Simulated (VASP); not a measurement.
Collinear spin orders of CuF2 (space group P2_1/c), each at the geometry relaxed in the ferromagnetic state (one order's cell is shown).

Here is the system:

```
CuF2
1.0
    3.33922     0.00000    -0.00028
    0.00000     4.61682     0.00000
   -2.72985     0.00000     4.67049
Cu F
2 4
Direct
  0.50000   0.50000   0.50000
  0.50000   0.00000   0.00000
  0.76366   0.19950   0.79437
  0.23634   0.80050   0.20563
  0.23634   0.69950   0.70563
  0.76366   0.30050   0.29437
```

Level of theory: PBE GGA, VASP's PBE PAW potentials (set 64) (plane waves; VASP). Numerical set-up: 520 eV cut-off, 12×8×8 Γ-centred mesh, Gaussian smearing of 0.050 eV, potentials Cu F.

The run has a spin-polarised start.

Question: Which of these orders lies lowest, and by how much: ferromagnetic; moments of sites 2 reversed?

Answer: The order «moments of sites 2 reversed» lies lowest, by 3.7 meV/atom.
| order | energy over the lowest (meV/atom) | largest site moment (μB) |
|---|---|---|
| ferromagnetic | 3.7 | 0.73 |
| moments of sites 2 reversed | 0.0 | 0.62 |

The structure comes from a computed database's CuF2 entry (P2_1/c); how it stands against other phases isn't given here. It was relaxed first, which changed the volume by +6 %.
